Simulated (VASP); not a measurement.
A run of VASP 6.6.1 is set up as follows.

Contents of INCAR:

```
PREC = Accurate
ENCUT = 520
EDIFF = 1E-6
ISMEAR = 0
SIGMA = 0.1
LREAL = False
LASPH = True
NELM = 100
ALGO = Normal
ISIF = 2
LWAVE = False
LCHARG = False
LDIPOL = True
IDIPOL = 3
DIPOL = 0.5 0.5 0.256
GGA = PE
IVDW = 12
NBANDS = 18
```

Contents of KPOINTS:

```
regular mesh
0
Gamma
  12 12 1
```

The input POSCAR:

```
NiS2
1.0
    3.4866833715      0.0000000000      0.0000000000
   -1.7433416857      3.0195563747      0.0000000000
    0.0000000000      0.0000000000     21.7936198272
Ni S
1 2
Direct
    0.0000000000      0.0000000000      0.2557356236
    0.3333333333      0.6666666667      0.3049887979
    0.3333333333      0.6666666667      0.2064824493
```

Potentials or basis: VASP PAW PBE potentials, release 64 (Ni, S).

Launch:

```sh
$ cat potpaw_PBE.64/Ni/POTCAR potpaw_PBE.64/S/POTCAR > POTCAR
$ mpirun -np 1 vasp_std > vasp.out
```

Question: Estimate the band gap on the k mesh.

Answer: None (metal or under the smearing width).

Question: Predict the dispersion energy per atom.

Answer: -0.221 eV.

Question: Predict the largest force.

Answer: 0.141 eV/Å.

Forces on the atoms (eV/Å):
```
Ni   0.000  0.000  0.000
S    0.000  0.000 -0.141
S    0.000  0.000  0.141
```

Caveat: the run has no spin polarisation. Spin polarisation is off, so any magnetic state and its effect on volume and gap are missing.

Timing: the PBE+D3(BJ) single point behind this (3 atoms in its input) took 2.1 min on one MPI rank of Intel Xeon Platinum 8488C (Sapphire Rapids). The host was shared with other jobs, which can slow a run.
